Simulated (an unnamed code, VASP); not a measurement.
# Cross-check of GaAs between VASP and the unnamed code

Aim: how closely do two programs agree when they are given the same cell, functional and k mesh? The cell is taken from a series of runs on this material, whose earlier steps may have relaxed, scaled, displaced or heated it; both programs get it as it stands.

Method: plane waves, with VASP 6.6.1 beside it; PBEsol, in the unnamed code.

### Step 1. Starting point

The cell holds 2 atoms: 1 Ga and 1 As. Cell: a = 3.911 Å, b = 3.971 Å, c = 24.900 Å, α = 90.0°, β = 90.0°, γ = 119.5°. Vacuum lies along c.

Coordinates:

```xyz
2
Lattice="3.9111 0.0000 0.0000 -1.9555 3.4562 0.0000 0.0000 0.0000 24.9000" Properties=species:S:1:pos:R:3
Ga    0.0000    2.3121   10.2923
As    1.9555    1.1441    9.7077
```

### Step 2. VASP: zone-centre phonons, PBEsol, pair 1

Second derivatives magnify differences that forces hide, and they need a tight electronic threshold.

Lines of VASP's logs that name or quote its potential files are left out.

File INCAR:

```
SYSTEM = GaAs
PREC = Accurate
ENCUT = 500
EDIFF = 1E-08
NELM = 120
ISMEAR = 0
SIGMA = 0.01
LREAL = .FALSE.
ALGO = Normal
GGA = PS
NBANDS = 15
LORBIT = 11
LWAVE = .FALSE.
LCHARG = .FALSE.
ISIF = 2
IBRION = 8
LASPH = .TRUE.
GGA_COMPAT = .FALSE.
EFERMI = MIDGAP
NELMDL = -8
KPAR = 2
```

File POSCAR:

```
GaAs
1.0
    3.9110916723      0.0000000000      0.0000000000
   -1.9555458362      3.4562293313      0.0000000000
    0.0000000000      0.0000000000     24.9000000000
Ga As
1 1
Direct
    0.3344874891      0.6689749782      0.4133453479
    0.6655125109      0.3310250218      0.3898675035
```

File KPOINTS:

```
Automatic mesh
0
Gamma
9 9 1
0 0 0
```

Potentials, in the order of the species: Ga_d and As (PBE family, release 64).

Launch:

```console
mpirun -np 2 vasp_std
```

Numbers of over 12 decimals in the logs are rounded to 6 here.

The log of the run:

```text
[banner, memory and clock lines left out]
running    2 mpi-ranks, on    1 nodes
 distrk:  each k-point on    1 cores,    2 groups
 distr:  one band on    1 cores,    1 groups

 POSCAR found type information on POSCAR GaAs
 POSCAR found :  2 types and       2 ions
|                                                                             |
|               ----> ADVICE to this user running VASP <----                  |
|                                                                             |
|     You enforced a specific xc type in the INCAR file but a different       |
|     [... a line on the potential file left out ...]
|     I HOPE YOU KNOW WHAT YOU ARE DOING!                                     |
|                                                                             |

 LDA part: xc-table for (Slater+PW92), standard interpolation
 POSCAR, INCAR and KPOINTS ok, starting setup
 FFT: planning ... GRIDC
 FFT: planning ... GRID_SOFT
 FFT: planning ... GRID
 WAVECAR not read
 entering main loop
       N       E                     dE             d eps       ncg     rms          rms(c)
DAV:   1     0.770186472731E+02    0.77019E+02   -0.70276E+03   910   0.845E+02
DAV:   2    -0.811725725863E+00   -0.77830E+02   -0.74417E+02   941   0.172E+02
DAV:   3    -0.818369988246E+01   -0.73720E+01   -0.73313E+01   983   0.550E+01
DAV:   4    -0.848609366441E+01   -0.30239E+00   -0.30205E+00  1099   0.121E+01
DAV:   5    -0.848967692308E+01   -0.35833E-02   -0.35823E-02   992   0.115E+00
DAV:   6    -0.848978699138E+01   -0.11007E-03   -0.11007E-03  1121   0.212E-01
DAV:   7    -0.848978767612E+01   -0.68474E-06   -0.68474E-06  1014   0.174E-02
DAV:   8    -0.848978769783E+01   -0.21708E-07   -0.21687E-07  1169   0.327E-03    0.323E+00
DAV:   9    -0.817432944553E+01    0.31546E+00   -0.59604E-01  1198   0.114E+01    0.186E+00
DAV:  10    -0.811550422313E+01    0.58825E-01   -0.18420E-01  1009   0.306E+00    0.528E-01
DAV:  11    -0.810875683270E+01    0.67474E-02   -0.25268E-02   995   0.180E+00    0.210E-01
DAV:  12    -0.810673294655E+01    0.20239E-02   -0.41508E-03  1017   0.533E-01    0.889E-02
DAV:  13    -0.810651499527E+01    0.21795E-03   -0.54066E-04   967   0.210E-01    0.514E-02
DAV:  14    -0.810616114240E+01    0.35385E-03   -0.93240E-04   967   0.188E-01    0.266E-02
[...]
DAV:  22    -0.810741866830E+01   -0.12645E-04   -0.52182E-07   932   0.257E-03    0.448E-04
DAV:  23    -0.810742051087E+01   -0.18426E-05   -0.69460E-08   967   0.132E-03    0.141E-04
DAV:  24    -0.810742184264E+01   -0.13318E-05   -0.30248E-08   811   0.674E-04    0.120E-04
DAV:  25    -0.810742201865E+01   -0.17601E-06   -0.21663E-09   746   0.271E-04    0.666E-05
DAV:  26    -0.810742215548E+01   -0.13682E-06   -0.20942E-09   718   0.201E-04    0.155E-05
DAV:  27    -0.810742219021E+01   -0.34735E-07   -0.31291E-10   767   0.177E-04    0.149E-05
DAV:  28    -0.810742221103E+01   -0.20814E-07   -0.33771E-11   683   0.711E-05    0.467E-06
DAV:  29    -0.810742221333E+01   -0.23042E-08    0.27393E-10   760   0.413E-05
   1 F= -.81074222E+01 E0= -.81074222E+01  d E =0.000000E+00
 Linear response reoptimize wavefunctions to high precision
DAV:   1    -0.810742221568E+01   -0.23524E-08    0.29692E-10   732   0.284E-05
DAV:   2    -0.810742221563E+01    0.53660E-10    0.31515E-10   732   0.141E-05
 Linear response DOF=           6
 Linear response progress:
  Degree of freedom:   1/  6
       N       E                     dE             d eps       ncg     rms          rms(c)
RMM:   1    -0.166531842085E+00   -0.16653E+00   -0.14284E-02  1527   0.796E+00
RMM:   2    -0.164854953651E+00    0.16769E-02   -0.39851E-02  2354   0.144E+00    0.516E-02
RMM:   3    -0.164440625268E+00    0.41433E-03   -0.25663E-03  2478   0.348E-01    0.365E-02
RMM:   4    -0.164257407731E+00    0.18322E-03   -0.25829E-04  2540   0.126E-01    0.111E-02
RMM:   5    -0.164195579263E+00    0.61828E-04   -0.45624E-05  2533   0.500E-02    0.171E-03
RMM:   6    -0.164194790764E+00    0.78850E-06   -0.87543E-06  2619   0.215E-02    0.497E-04
RMM:   7    -0.164195585304E+00   -0.79454E-06   -0.18940E-06  2704   0.100E-02    0.131E-04
RMM:   8    -0.164194979482E+00    0.60582E-06   -0.32670E-07  2652   0.488E-03    0.591E-05
RMM:   9    -0.164194719893E+00    0.25959E-06    0.68652E-08  2649   0.251E-03    0.311E-05
RMM:  10    -0.164194901048E+00   -0.18115E-06    0.22936E-08  2740   0.132E-03    0.240E-05
RMM:  11    -0.164195006240E+00   -0.10519E-06    0.23541E-09  2624   0.702E-04    0.119E-05
RMM:  12    -0.164195042859E+00   -0.36619E-07    0.34512E-08  2679   0.380E-04    0.857E-06
RMM:  13    -0.164195118777E+00   -0.75918E-07    0.15042E-08  2627   0.212E-04    0.275E-06
RMM:  14    -0.164195117034E+00    0.17431E-08    0.10927E-08  2469   0.120E-04    0.297E-06
 first order change of Fermi-energy   0.14601E-03
 force on displaced ion       1 direction 1 : -12.269   0.004   0.000
 Linear response progress:
  Degree of freedom:   2/  6
       N       E                     dE             d eps       ncg     rms          rms(c)
RMM:   1    -0.166799629720E+00   -0.16680E+00   -0.22268E-02   932   0.786E+00
RMM:   2    -0.164691122984E+00    0.21085E-02   -0.36307E-02  1408   0.145E+00    0.519E-02
RMM:   3    -0.164648557161E+00    0.42566E-04   -0.27165E-03  1521   0.358E-01    0.365E-02
[...]
RMM:  15    -0.164407432819E+00    0.10241E-07   -0.21468E-08  1536   0.681E-05    0.185E-06
RMM:  16    -0.164407444104E+00   -0.11285E-07   -0.24770E-09  1481   0.462E-05    0.221E-06
RMM:  17    -0.164407433845E+00    0.10259E-07   -0.51257E-09  1450   0.304E-05    0.109E-06
RMM:  18    -0.164407440411E+00   -0.65659E-08   -0.43823E-09  1450   0.233E-05    0.123E-06
 first order change of Fermi-energy   0.15905E+01
 force on displaced ion       1 direction 2 :   0.000 -12.108  -0.077
 Linear response progress:
  Degree of freedom:   3/  6
       N       E                     dE             d eps       ncg     rms          rms(c)
RMM:   1    -0.173081645087E+00   -0.17308E+00    0.28151E-01   938   0.901E+00
RMM:   2    -0.175135823852E+00   -0.20542E-02   -0.22455E-02  1339   0.124E+00    0.467E-02
RMM:   3    -0.175655019974E+00   -0.51920E-03   -0.53293E-03  1430   0.461E-01    0.278E-02
RMM:   4    -0.175629960277E+00    0.25060E-04   -0.15491E-03  1550   0.191E-01    0.114E-02
RMM:   5    -0.175596080047E+00    0.33880E-04   -0.64512E-05  1588   0.541E-02    0.442E-03
RMM:   6    -0.175604436237E+00   -0.83562E-05   -0.97751E-06  1570   0.234E-02    0.179E-03
RMM:   7    -0.175610443816E+00   -0.60076E-05   -0.27477E-06  1527   0.118E-02    0.861E-04
RMM:   8    -0.175616021570E+00   -0.55778E-05   -0.97280E-07  1563   0.602E-03    0.515E-04
RMM:   9    -0.175622413145E+00   -0.63916E-05   -0.73348E-07  1538   0.332E-03    0.370E-04
RMM:  10    -0.175623727117E+00   -0.13140E-05   -0.22269E-07  1576   0.158E-03    0.184E-04
RMM:  11    -0.175624954264E+00   -0.12271E-05   -0.20074E-07  1554   0.102E-03    0.113E-04
RMM:  12    -0.175625115083E+00   -0.16082E-06   -0.11654E-07  1411   0.831E-04    0.610E-05
RMM:  13    -0.175625298083E+00   -0.18300E-06   -0.13152E-08  1484   0.441E-04    0.325E-05
RMM:  14    -0.175625064297E+00    0.23379E-06   -0.11946E-08  1450   0.260E-04    0.225E-05
RMM:  15    -0.175625106892E+00   -0.42595E-07   -0.14269E-09  1464   0.228E-04    0.151E-05
RMM:  16    -0.175625157618E+00   -0.50726E-07   -0.15999E-09  1554   0.851E-05    0.940E-06
RMM:  17    -0.175625194077E+00   -0.36459E-07    0.26177E-10  1458   0.742E-05    0.380E-06
RMM:  18    -0.175625171553E+00    0.22524E-07   -0.47952E-10  1450   0.376E-05    0.221E-06
RMM:  19    -0.175625165121E+00    0.64322E-08    0.29587E-10  1481   0.233E-05    0.121E-06
 first order change of Fermi-energy   0.22043E+01
 force on displaced ion       1 direction 3 :   0.000  -0.075  -2.785
 Linear response progress:
  Degree of freedom:   4/  6
       N       E                     dE             d eps       ncg     rms          rms(c)
RMM:   1    -0.457656112640E-01   -0.45766E-01    0.51914E-02  2788   0.166E+00
RMM:   2    -0.433008953231E-01    0.24647E-02   -0.59226E-03  2155   0.519E-01    0.867E-02
RMM:   3    -0.434772722659E-01   -0.17638E-03   -0.61093E-04  2323   0.174E-01    0.466E-02
RMM:   4    -0.437149137651E-01   -0.23764E-03   -0.10139E-04  2457   0.726E-02    0.615E-03
RMM:   5    -0.437462388248E-01   -0.31325E-04   -0.11448E-05  2590   0.235E-02    0.295E-03
RMM:   6    -0.437284165707E-01    0.17822E-04   -0.18715E-06  2514   0.850E-03    0.616E-04
RMM:   7    -0.437326359494E-01   -0.42194E-05   -0.41102E-07  2656   0.325E-03    0.451E-04
RMM:   8    -0.437327042068E-01   -0.68257E-07   -0.61751E-08  2453   0.132E-03    0.916E-05
RMM:   9    -0.437325498772E-01    0.15433E-06   -0.80420E-09  2585   0.517E-04    0.385E-05
RMM:  10    -0.437325485212E-01    0.13561E-08    0.27341E-09  2633   0.207E-04    0.143E-05
 first order change of Fermi-energy  -0.12188E-03
 force on displaced ion       2 direction 1 : -12.222   0.006  -0.001
 Linear response progress:
  Degree of freedom:   5/  6
       N       E                     dE             d eps       ncg     rms          rms(c)
RMM:   1    -0.458630529264E-01   -0.45863E-01    0.54700E-02  1637   0.168E+00
RMM:   2    -0.435845308103E-01    0.22785E-02   -0.61188E-03  1330   0.515E-01    0.883E-02
RMM:   3    -0.437351265433E-01   -0.15060E-03   -0.62601E-04  1448   0.172E-01    0.471E-02
RMM:   4    -0.439749805646E-01   -0.23985E-03   -0.11448E-04  1493   0.732E-02    0.640E-03
RMM:   5    -0.440039416099E-01   -0.28961E-04   -0.12597E-05  1547   0.253E-02    0.303E-03
RMM:   6    -0.439873483547E-01    0.16593E-04   -0.28438E-06  1513   0.963E-03    0.862E-04
RMM:   7    -0.439879512468E-01   -0.60289E-06   -0.20097E-07  1597   0.370E-03    0.452E-04
RMM:   8    -0.439897367719E-01   -0.17855E-05   -0.10178E-07  1501   0.167E-03    0.117E-04
RMM:   9    -0.439894336143E-01    0.30316E-06   -0.81910E-09  1540   0.621E-04    0.464E-05
RMM:  10    -0.439894903338E-01   -0.56719E-07   -0.14040E-08  1594   0.231E-04    0.104E-05
RMM:  11    -0.439895862238E-01   -0.95890E-07   -0.59906E-10  1613   0.103E-04    0.537E-06
RMM:  12    -0.439895776468E-01    0.85770E-08   -0.32362E-09  1561   0.455E-05    0.218E-06
 first order change of Fermi-energy  -0.15917E+01
 force on displaced ion       2 direction 2 :   0.000 -12.102  -0.077
 Linear response progress:
  Degree of freedom:   6/  6
       N       E                     dE             d eps       ncg     rms          rms(c)
RMM:   1    -0.634544029717E-01   -0.63454E-01    0.70974E-02  1560   0.116E+00
RMM:   2    -0.636905195955E-01   -0.23612E-03   -0.19592E-03  1326   0.281E-01    0.467E-02
RMM:   3    -0.636974851867E-01   -0.69656E-05   -0.26124E-04  1572   0.107E-01    0.248E-02
RMM:   4    -0.636984484465E-01   -0.96326E-06   -0.53379E-05  1588   0.468E-02    0.912E-03
RMM:   5    -0.636889254881E-01    0.95230E-05   -0.63417E-06  1613   0.157E-02    0.273E-03
RMM:   6    -0.636839757795E-01    0.49497E-05   -0.63684E-07  1565   0.498E-03    0.104E-03
RMM:   7    -0.636839673238E-01    0.84557E-08   -0.18850E-07  1621   0.205E-03    0.560E-04
RMM:   8    -0.636847892747E-01   -0.82195E-06   -0.97495E-08  1502   0.135E-03    0.305E-04
RMM:   9    -0.636847428588E-01    0.46416E-07   -0.10705E-07  1499   0.121E-03    0.212E-04
RMM:  10    -0.636848994315E-01   -0.15657E-06   -0.10303E-07  1445   0.811E-04    0.123E-04
RMM:  11    -0.636857202283E-01   -0.82080E-06   -0.61135E-08  1511   0.743E-04    0.995E-05
RMM:  12    -0.636860301430E-01   -0.30991E-06   -0.30837E-08  1460   0.415E-04    0.357E-05
RMM:  13    -0.636860226673E-01    0.74756E-08   -0.73993E-09  1516   0.208E-04    0.189E-05
 first order change of Fermi-energy  -0.22032E+01
 force on displaced ion       2 direction 3 :   0.000  -0.072  -2.765
 Linear response finished
```

Parts of OUTCAR (step 2):

```text
ion  position               nearest neighbor table
   1  0.334  0.669  0.413-   2 2.35   2 2.35   2 2.36
   2  0.666  0.331  0.390-   1 2.35   1 2.35   1 2.36

  LATTYP: Found a base centered orthorhombic cell.
 ALAT       =     3.9110916723
 B/A-ratio  =     1.7673987832
 C/A-ratio  =     6.3665089152

 Subroutine GETGRP returns: Found  2 space group operations
 (whereof  2 operations were pure point group operations)

The static configuration has the point symmetry C_1h.

 Found     25 irreducible k-points:

   k-points           NKPTS =     25   k-points in BZ     NKDIM =     25   number of bands    NBANDS=     15

   dimension x,y,z NGX =    30 NGY =   30 NGZ =  192
   dimension x,y,z NGXF=    60 NGYF=   60 NGZF=  384

   ENCUT  =  500.0 eV  36.75 Ry    6.06 a.u.   7.13  7.24 45.40*2*pi/ulx,y,z

   NELECT =      18.0000    total number of electrons

 k-points in reciprocal lattice and weights: Automatic mesh
   0.00000000  0.00000000  0.00000000       0.012
   0.11111111  0.00000000  0.00000000       0.049
   0.22222222  0.00000000  0.00000000       0.049
   0.33333333  0.00000000  0.00000000       0.049
   0.44444444  0.00000000  0.00000000       0.049
   0.00000000  0.11111111  0.00000000       0.025
   0.11111111  0.11111111  0.00000000       0.049
   0.22222222  0.11111111  0.00000000       0.049
   0.33333333  0.11111111  0.00000000       0.049
[...]
0.00000000  0.44444444  0.00000000       0.025
   0.11111111  0.44444444  0.00000000       0.025

 average (electrostatic) potential at core
       1 -73.7124       2 -57.4252

  Total        0.9916272      0.3692872      0.0015555     -0.0000000     -0.0006066      0.0000000
  in kB        4.7201860      1.7578222      0.0074045     -0.0000000     -0.0028874      0.0000000
  external PRESSURE =       2.1618042 kB  Pullay stress =       0.0000000 kB

  energy-cutoff  :      500.00
  volume of cell :      336.59
      direct lattice vectors                 reciprocal lattice vectors
     3.911091672  0.000000000  0.000000000     0.255683089  0.144666326  0.000000000
    -1.955545836  3.456229331  0.000000000     0.000000000  0.289332652  0.000000000
     0.000000000  0.000000000 24.900000000     0.000000000  0.000000000  0.040160643

 POSITION                                       TOTAL-FORCE (eV/Angst)
 -----------------------------------------------------------------------------------
     -0.00000      2.31213     10.29230         0.000000     -0.000363      0.010563
      1.95555      1.14410      9.70770        -0.000000      0.000363     -0.010563
 -----------------------------------------------------------------------------------
    total drift:                                0.000003     -0.000038     -0.000485

 Eigenvectors and eigenvalues of the dynamical matrix
 ----------------------------------------------------

   1 f  =    9.103720 THz    57.200359 2PiTHz  303.667409 cm-1    37.649943 meV
             X         Y         Z           dx          dy          dz
     -0.000000  2.312131 10.292299    -0.720367    0.000000    0.000000
      1.955546  1.144098  9.707701     0.693593   -0.000000   -0.000000

   2 f  =    9.051199 THz    56.870359 2PiTHz  301.915493 cm-1    37.432734 meV
             X         Y         Z           dx          dy          dz
     -0.000000  2.312131 10.292299     0.000000    0.719767    0.005868
      1.955546  1.144098  9.707701    -0.000000   -0.694168   -0.005568

   3 f  =    4.333386 THz    27.227466 2PiTHz  144.546189 cm-1    17.921435 meV
             X         Y         Z           dx          dy          dz
     -0.000000  2.312131 10.292299     0.000000    0.005799   -0.720931
      1.955546  1.144098  9.707701    -0.000000   -0.005640    0.692960

   4 f/i=    0.001138 THz     0.007152 2PiTHz    0.037969 cm-1     0.004708 meV
             X         Y         Z           dx          dy          dz
     -0.000000  2.312131 10.292299    -0.000000    0.693877   -0.020901
      1.955546  1.144098  9.707701    -0.000000    0.719463   -0.021696

   5 f/i=    0.007849 THz     0.049315 2PiTHz    0.261808 cm-1     0.032460 meV
             X         Y         Z           dx          dy          dz
     -0.000000  2.312131 10.292299    -0.000000   -0.020876   -0.692667
      1.955546  1.144098  9.707701    -0.000000   -0.021721   -0.720628

   6 f/i=    0.008717 THz     0.054773 2PiTHz    0.290783 cm-1     0.036052 meV
             X         Y         Z           dx          dy          dz
     -0.000000  2.312131 10.292299     0.693593    0.000000   -0.000000
      1.955546  1.144098  9.707701     0.720367    0.000000   -0.000000

 ELASTIC MODULI CONTR FROM IONIC RELAXATION (kBar)
 Direction    XX          YY          ZZ          XY          YZ          ZX
 --------------------------------------------------------------------------------
 XX         -59.6576      8.8890    -11.0474      0.0000    -23.0439      0.0000
 YY           8.8890    -51.9544    -10.2141      0.0000     20.8897     -0.0000
 ZZ         -11.0474    -10.2141     -4.8240      0.0000     -0.1782      0.0000
 XY           0.0000      0.0000      0.0000    -34.2716     -0.0000    -26.4920
 YZ         -23.0439     20.8897     -0.1782     -0.0000    -14.9197      0.0000
 ZX           0.0000     -0.0000      0.0000    -26.4920      0.0000    -20.4783
 --------------------------------------------------------------------------------
```

[end of part 1 of 3]

[Lines on the potential files, build, host, timing and source positions are cut from VASP's logs without a mark.]

[Logs are printed without paths, hosts, clocks, repeated set-up lines and the standing remarks that a program may print on its own settings, such as how far it seeks lower states.]

[Hosts, paths, dates, database ids (printed as entryN), source tags and the programs' standing remarks are cut or masked in the printed files.]

[VASP runs that did not converge can be left out without a line of their own.]
